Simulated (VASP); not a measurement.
The system is ScIn3N2.

```
Sc In N
1.0
     6.02800    0.00000    0.00000
    -3.01400    5.22040    0.00000
     0.00000    0.00000    3.42738
Sc In N
1 3 2
Direct
  0.00000 0.00000 0.00000
  0.50000 0.00000 0.50000
  0.50000 0.50000 0.50000
  0.00000 0.50000 0.50000
  0.33333 0.66667 0.00000
  0.66667 0.33333 0.00000
```

The cell was built by a generator and needn't be a form met in nature.

```yaml
Program: VASP 6.6.1
Task: relaxation of cell and atoms
Functional: PBE
Potentials_or_basis: VASP PAW PBE potentials, release 64 (Sc_sv, In_d, N)
Cutoff: 520 eV
k_mesh: 3 × 3 × 4
Occupations: gaussian, width 0.15 eV
Spin: no spin polarisation
```

At the start: pressure -1.3 GPa; volume 17.98 Å³/atom.

Where does the relaxation end?

Over 4 steps the energy falls by 4.3 meV/atom and the volume is 17.69 Å³/atom (-1.6 %); space group P6/mmm (No. 191, to 0.05 Å).

Step by step:
| step | energy change (eV) | largest force (eV/Å) | pressure (GPa) | volume (Å³) |
| --- | --- | --- | --- | --- |
| 1 | 0.0000 | 0.0000 | -1.29 | 107.85 |
| 2 | -0.0187 | 0.0000 | 0.65 | 105.60 |
| 3 | -0.0188 | 0.0000 | 0.71 | 105.60 |
| 4 | -0.0255 | 0.0000 | 0.33 | 106.11 |

Final structure:
```
Sc In N
1.0
     6.04844    0.00000    0.00000
    -3.02422    5.23810    0.00000
     0.00000    0.00000    3.34922
Sc In N
1 3 2
Direct
  0.00000 0.00000 0.00000
  0.50000 0.00000 0.50000
  0.50000 0.50000 0.50000
  0.00000 0.50000 0.50000
  0.33333 0.66667 0.00000
  0.66667 0.33333 0.00000
```

Caveat: the k mesh is coarse (spacing up to 0.46 Å⁻¹), so the values aren't converged; the relaxation stopped at a loose force limit of 0.08 eV/Å, so its end isn't a converged minimum.

The PBE cell relaxation behind this (6 atoms in its input) took 54 s of wall time on one MPI rank of Intel Xeon Platinum 8488C (Sapphire Rapids). Launch command: `mpirun -np 1 vasp_std > vasp.out`. The host was shared, so the time is rough.
